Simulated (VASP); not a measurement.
# Cs3NaMg4F12 (Im-3m) in VASP: single point with LDA

Aim: the single point of Cs3NaMg4F12 with LDA.

Everything below comes from runs of VASP 6.6.1. Logs are shortened: lines on timing, memory, paths and dates and some standing lists are left out, and cuts for length are marked.

## 1. The cell of the first run

It takes space group Im-3m (No. 229, cubic). The conventional cell has a = 8.429 Å, b = 8.429 Å, c = 8.429 Å, α = 90.00°, β = 90.00°, γ = 90.00°. Within 2.8 Å of Mg (site symmetry -3m) lie 6 F at 2.11 Å. Cs (site symmetry 4/mmm) has 12 F at 2.98 to 3.04 Å and 8 Mg at 3.65 Å within 3.9 Å. Within 3.8 Å of Na (site symmetry m-3m) lie 12 F at 2.92 Å and 8 Mg at 3.65 Å. Within 2.8 Å of F (site symmetry mm2) lie 2 Mg at 2.11 Å.

## 2. Single point, LDA

Input file INCAR:

```
SYSTEM = Cs3NaMg4F12
  PREC = Accurate
  ENCUT = 520
  EDIFF = 1E-7
  ISMEAR = -1
  SIGMA = 0.02
  LREAL = Auto
  LASPH = .True.
  NELM = 60
  ALGO = Normal
  ISIF = 2
  LWAVE = .False.
  LCHARG = .False.
  NBANDS = 79
```

Input file KPOINTS:

```
Automatic mesh
0
Gamma
  4 4 4
  0 0 0
```

Input file POSCAR:

```
Cs3NaMg4F12
1.0
    4.2146235000     -4.2146235000     -4.2146235000
   -4.2146235000      4.2146235000     -4.2146235000
    4.2146235000      4.2146235000      4.2146235000
Mg Cs Na F
4 3 1 12
Direct
    0.5000000000      0.5000000000      0.5000000000
    0.0000000000      0.0000000000      0.5000000000
    0.0000000000      0.5000000000      0.0000000000
    0.5000000000      0.0000000000      0.0000000000
    0.5000000000      0.5000000000      0.0000000000
    0.0000000000      0.0000000000      0.0000000000
    0.0000000000      0.5000000000      0.5000000000
    0.5000000000      0.0000000000      0.5000000000
    0.2550249960      0.5100499919      0.2550249960
    0.7449750040      0.0000000000      0.2550249960
    0.7449750040      0.4899500081      0.7449750040
    0.2550249960      0.0000000000      0.7449750040
    0.5000000000      0.2449750040      0.2550249960
    0.0100499919      0.7550249960      0.2550249960
   -0.0100499919      0.2449750040      0.7449750040
    0.5000000000      0.7550249960      0.7449750040
    0.7449750040      0.7550249960      0.5000000000
    0.2550249960      0.2449750040      0.5000000000
    0.2550249960      0.7550249960      0.0100499919
    0.7449750040      0.2449750040     -0.0100499919
```

Potentials or basis: VASP PAW LDA potentials, release 64 (Mg, Cs_sv, Na_pv, F).

Command:

```sh
> cat potpaw_LDA.64/Mg/POTCAR potpaw_LDA.64/Cs_sv/POTCAR potpaw_LDA.64/Na_pv/POTCAR potpaw_LDA.64/F/POTCAR > POTCAR
> mpirun -np 1 vasp_std > vasp.out
```

OUTCAR:

```text
SYSTEM = Cs3NaMg4F12
   PREC = Accurate
   ENCUT = 520
   EDIFF = 1E-7
   ISMEAR = -1
   LREAL = Auto
   LASPH = .True.
   NELM = 60
   ISIF = 2

 ion  position               nearest neighbor table
   1  0.500  0.500  0.500-   9 2.11  11 2.11  17 2.11  18 2.11  13 2.11  16 2.11
   2  0.000  0.000  0.500-  14 2.11  15 2.11  17 2.11  18 2.11  10 2.11  12 2.11
   3  0.000  0.500  0.000-   9 2.11  11 2.11  14 2.11  15 2.11  19 2.11  20 2.11
   4  0.500  0.000  0.000-  19 2.11  20 2.11  13 2.11  16 2.11  10 2.11  12 2.11
   5  0.500  0.500  0.000-
   6  0.000  0.000  0.000-
   7  0.000  0.500  0.500-
   8  0.500  0.000  0.500-
   9  0.255  0.510  0.255-   1 2.11   3 2.11
  10  0.745  0.000  0.255-   2 2.11   4 2.11
  11  0.745  0.490  0.745-   1 2.11   3 2.11
  12  0.255  0.000  0.745-   2 2.11   4 2.11
  13  0.500  0.245  0.255-   1 2.11   4 2.11
  14  0.010  0.755  0.255-   2 2.11   3 2.11
  15  0.990  0.245  0.745-   2 2.11   3 2.11
  16  0.500  0.755  0.745-   1 2.11   4 2.11
  17  0.745  0.755  0.500-   1 2.11   2 2.11
  18  0.255  0.245  0.500-   1 2.11   2 2.11
  19  0.255  0.755  0.010-   4 2.11   3 2.11
  20  0.745  0.245  0.990-   4 2.11   3 2.11

  LATTYP: Found a body centered cubic cell.
 ALAT       =     8.4292470000

  Lattice vectors:

 A1 = (   4.2146235000,  -4.2146235000,  -4.2146235000)
 A2 = (  -4.2146235000,   4.2146235000,  -4.2146235000)
 A3 = (   4.2146235000,   4.2146235000,   4.2146235000)

Analysis of symmetry for initial positions (statically):
=====================================================================
 Subroutine PRICEL returns:
 Original cell was already a primitive cell.

 Routine SETGRP: Setting up the symmetry group for a
 body centered cubic supercell.

 Subroutine GETGRP returns: Found 48 space group operations
 (whereof 16 operations were pure point group operations)
 out of a pool of 48 trial point group operations.

The static configuration has the point symmetry D_4h.
 The point group associated with its full space group is O_h .

Analysis of symmetry for dynamics (positions and initial velocities):
=====================================================================
 Subroutine PRICEL returns:
 Original cell was already a primitive cell.

 Routine SETGRP: Setting up the symmetry group for a
 body centered cubic supercell.

 Subroutine GETGRP returns: Found 48 space group operations
 (whereof 16 operations were pure point group operations)
 out of a pool of 48 trial point group operations.

The dynamic configuration has the point symmetry D_4h.
 The point group associated with its full space group is O_h .

 Subroutine INISYM returns: Found 48 space group operations
 (whereof 16 operations are pure point group operations),
 and found     1 'primitive' translations

----------------------------------------------------------------------------------------

                                     Primitive cell

  volume of cell :     299.4583

  direct lattice vectors                    reciprocal lattice vectors
     4.214623500 -4.214623500 -4.214623500     0.118634559  0.000000000 -0.118634559
    -4.214623500  4.214623500 -4.214623500     0.000000000  0.118634559 -0.118634559
     4.214623500  4.214623500  4.214623500     0.118634559  0.118634559  0.000000000

  length of vectors
     7.299942037  7.299942037  7.299942037     0.167774602  0.167774602  0.167774602

  position of ions in fractional coordinates (direct lattice)
     0.500000000  0.500000000  0.500000000
     0.000000000  0.000000000  0.500000000
     0.000000000  0.500000000  0.000000000
     0.500000000  0.000000000  0.000000000
     0.500000000  0.500000000  0.000000000
     0.000000000  0.000000000  0.000000000
[... 12 lines left out ...]
     0.255024996  0.755024996  0.010049992
     0.744975004  0.244975004  0.989950008

  ion indices of the primitive-cell ions
   primitive index   ion index
                 1           1
                 2           2
                 3           3
                 4           4
                 5           5
                 6           6
[... 12 lines left out ...]
                19          19
                20          20

----------------------------------------------------------------------------------------

 KPOINTS: Automatic mesh

Automatic generation of k-mesh.
 Grid dimensions read from file:
 generate k-points for:    4    4    4

 Generating k-lattice:

  Cartesian coordinates                     Fractional coordinates (reciprocal lattice)
     0.029658640  0.000000000 -0.029658640     0.250000000  0.000000000  0.000000000
     0.000000000  0.029658640 -0.029658640     0.000000000  0.250000000  0.000000000
     0.029658640  0.029658640  0.000000000     0.000000000  0.000000000  0.250000000

  Length of vectors
     0.041943651  0.041943651  0.041943651

  Shift w.r.t. Gamma in fractional coordinates (k-lattice)
     0.000000000  0.000000000  0.000000000

 Subroutine IBZKPT returns following result:
 ===========================================

 Found      8 irreducible k-points:

 Following reciprocal coordinates:
            Coordinates               Weight
  0.000000  0.000000  0.000000      1.000000
  0.250000  0.000000  0.000000     12.000000
  0.500000  0.000000  0.000000      6.000000
  0.250000  0.250000  0.000000     24.000000
  0.250000  0.250000  0.250000      2.000000
 -0.250000  0.250000  0.250000      6.000000
  0.500000  0.500000  0.250000     12.000000
  0.500000  0.500000  0.500000      1.000000
   k-points           NKPTS =      8   k-points in BZ     NKDIM =      8   number of bands    NBANDS=     79
   number of dos      NEDOS =    301   number of ions     NIONS =     20
   total plane-waves  NPLWV = 157464
   dimension x,y,z NGX =    54 NGY =   54 NGZ =   54
   dimension x,y,z NGXF=   108 NGYF=  108 NGZF=  108
   ions per type =               4   3   1  12
   NGX,Y,Z   is equivalent  to a cutoff of  12.30, 12.30, 12.30 a.u.
   NGXF,Y,Z  is equivalent  to a cutoff of  24.60, 24.60, 24.60 a.u.
 SYSTEM =  Cs3NaMg4F12
   PREC   = accura    normal or accurate (medium, high low for compatibility)
   ISTART =      0    job   : 0-new  1-cont  2-samecut
   ICHARG =      2    charge: 1-file 2-atom 10-const
   ISPIN  =      1    spin polarized calculation?
   LNONCOLLINEAR =      F non collinear calculations
   LSORBIT =      F    spin-orbit coupling
   LASPH  =      T    aspherical Exc in radial PAW
   ENCUT  =  520.0 eV  38.22 Ry    6.18 a.u.  13.57 13.57 13.57*2*pi/ulx,y,z
   NELM   =     60;   NELMIN=  2; NELMDL= -5     # of ELM steps
   EDIFF  = 0.1E-06   stopping-criterion for ELM
   LREAL  =      T    real-space projection
   EDIFFG = 0.1E-05   stopping-criterion for IOM
   NSW    =      0    number of steps for IOM
   IBRION =     -1    ionic relax: 0-MD 1-quasi-New 2-CG
   NFREE  =      0    steps in history (QN), initial steepest desc. (CG)
   ISIF   =      2    stress and relaxation
   ISYM   =      2    0-nonsym 1-usesym 2-fastsym
   POTIM  = 0.5000    time-step for ionic-motion
   TEBEG  =    0.0;   TEEND  =   0.0 temperature during run
   PSTRESS=    0.0 pullay stress
   NELECT =     126.0000    total number of electrons
   NUPDOWN=      -1.0000    fix difference up-down
   EMIN   =  10.00;   EMAX   =-10.00  energy-range for DOS
   EFERMI =   0.00;   METHOD = LEGACY
   ISMEAR =    -1;   SIGMA  =   0.02  broadening in eV -4-tet -1-fermi 0-gaus
   EFERMI_NEDOS =   21; number of points for ismear=-14 and -15
   IALGO  =     38    algorithm
   IMIX   =      4    mixing-type and parameters
     AMIX     =   0.40;   BMIX     =  1.00
     AMIX_MAG =   1.60;   BMIX_MAG =  1.00
  volume/ion in A,a.u.               =      14.97       101.04
  Fermi-wavevector in a.u.,A,eV,Ry     =   1.226741  2.318204 20.475320  1.504894
  Thomas-Fermi vector in A             =   2.361731
   LORBIT       =      0    0 simple, 1 ext, 2 COOP (PROOUT), +10 PAW based schemes
   GGA     = CA    functional components
   LHFCALC =     F    Hartree Fock is set to
   AEXX    =    0.0000 exact exchange contribution
   IVDW    =     0    specifies the selected vdW correction
   LEPSILON=     F    determine dielectric tensor
   LRPA    =     F    only Hartree local field effects (RPA)
 non-spin polarized calculation
  energy-cutoff  :      520.00
  volume of cell :      299.46
 maximum number of plane-waves:      8128
   NGX = 27   NGY = 27   NGZ = 27

 number of electron     126.0000007 magnetization

 Free energy of the ion-electron system (eV)
  ---------------------------------------------------
  ext. energy  EPLUGINS =         0.00000000
  ---------------------------------------------------
  free energy    TOTEN  =      -104.87954600 eV

  energy without entropy =     -104.87954600  energy(sigma->0) =     -104.87954600

 E-fermi :  -1.1634     XC(G=0):  -9.9615

 val. band max:       -1.6604564318   @ k =   0.5000   0.0000   0.0000
 cond. band min:       4.3544574308   @ k =   0.0000   0.0000   0.0000
 fundamental gap:      6.0149138627
 Fermi energy:        -1.1633997457

 k-point     1 :       0.0000    0.0000    0.0000
  band No.  band energies     occupation
      1     -21.9612      2.00000
      2     -21.9612      2.00000
      3     -21.9612      2.00000
      4     -21.2694      2.00000
      5     -20.8021      2.00000
      6     -20.8021      2.00000
[... 67 lines left out ...]
     74       9.5993      0.00000
     75       9.6351      0.00000

 k-point     2 :       0.2500    0.0000    0.0000
  band No.  band energies     occupation
      1     -21.9621      2.00000
      2     -21.9615      2.00000
      3     -21.9612      2.00000
      4     -21.2143      2.00000
      5     -20.9161      2.00000
      6     -20.8624      2.00000
[... 67 lines left out ...]
     74       9.0595      0.00000
     75       9.1226      0.00000

 k-point     3 :       0.5000    0.0000    0.0000
  band No.  band energies     occupation
      1     -21.9629      2.00000
      2     -21.9617      2.00000
      3     -21.9612      2.00000
      4     -21.0773      2.00000
      5     -21.0731      2.00000
      6     -20.8878      2.00000
[... 379 lines left out ...]
     74       9.1561      0.00000
     75       9.4310      0.00000

 k-point     8 :       0.5000    0.5000    0.5000
  band No.  band energies     occupation
      1     -21.9623      2.00000
      2     -21.9623      2.00000
      3     -21.9623      2.00000
      4     -20.9859      2.00000
      5     -20.9859      2.00000
      6     -20.9859      2.00000
[... 67 lines left out ...]
     74       9.3203      0.00000
     75       9.3203      0.00000
 [bands above 75 left out]

------------------------ aborting loop because EDIFF is reached ----------------------------------------

  FORCE on cell =-STRESS in cart. coord.  units (eV):
  Direction    XX          YY          ZZ          XY          YZ          ZX
  --------------------------------------------------------------------------------------
  -------------------------------------------------------------------------------------
  Total      -15.5924434    -15.5924434    -15.5924434      0.0000000     -0.0000000      0.0000000
  in kB      -83.4235014    -83.4235014    -83.4235014      0.0000000     -0.0000000      0.0000000
  external PRESSURE =     -83.4235014 kB  Pullay stress =       0.0000000 kB

 VOLUME and BASIS-vectors are now :
 -----------------------------------------------------------------------------
  energy-cutoff  :      520.00
  volume of cell :      299.46
      direct lattice vectors                 reciprocal lattice vectors
     4.214623500 -4.214623500 -4.214623500     0.118634559  0.000000000 -0.118634559
    -4.214623500  4.214623500 -4.214623500     0.000000000  0.118634559 -0.118634559
     4.214623500  4.214623500  4.214623500     0.118634559  0.118634559  0.000000000

 POSITION                                       TOTAL-FORCE (eV/Angst)
 -----------------------------------------------------------------------------------
      2.10731      2.10731     -2.10731         0.000000      0.000000     -0.000000
      2.10731      2.10731      2.10731         0.000000      0.000000     -0.000000
     -2.10731      2.10731     -2.10731         0.000000      0.000000     -0.000000
      2.10731     -2.10731     -2.10731         0.000000      0.000000     -0.000000
      0.00000      0.00000     -4.21462         0.000000      0.000000     -0.000000
      0.00000      0.00000      0.00000         0.000000      0.000000     -0.000000
[... 12 lines left out ...]
     -2.06495      2.14967     -4.21462        -0.019062     -0.019062     -0.000000
      6.27958      2.06495      0.00000         0.019062      0.019062      0.000000
 -----------------------------------------------------------------------------------
    total drift:                                0.000000      0.000000      0.000000

  FREE ENERGIE OF THE ION-ELECTRON SYSTEM (eV)
  ---------------------------------------------------
  free  energy   TOTEN  =      -104.8795460025 eV

  energy  without entropy=     -104.8795460025  energy(sigma->0) =     -104.87954600
```

Wall time 6.1 min (1 thread of AMD EPYC 7R43 (Zen 3), shared host); peak memory 0.35 GiB.

Results:

| Item | Value |
| --- | --- |
| Free energy | -104.8795 eV |
| Pressure | -8.3 GPa |
| Largest force | 0.027 eV/Å |
| Band gap on the k mesh | 6.01 eV (least direct gap 6.04 eV) |

Forces on the atoms (eV/Å):
```
Mg   0.000  0.000  0.000
Mg   0.000  0.000  0.000
Mg   0.000  0.000  0.000
Mg   0.000  0.000  0.000
Cs   0.000  0.000  0.000
Cs   0.000  0.000  0.000
Cs   0.000  0.000  0.000
Na   0.000  0.000  0.000
F    0.000 -0.019  0.019
F    0.000 -0.019 -0.019
F    0.000  0.019 -0.019
F    0.000  0.019  0.019
F   -0.019  0.000 -0.019
F   -0.019  0.000  0.019
F    0.019  0.000 -0.019
F    0.019  0.000  0.019
F    0.019 -0.019  0.000
F   -0.019  0.019  0.000
F   -0.019 -0.019  0.000
F    0.019  0.019  0.000
```

Caveat: the cell stands under tension; spin-orbit coupling is left out, which moves the levels of the heavy elements.
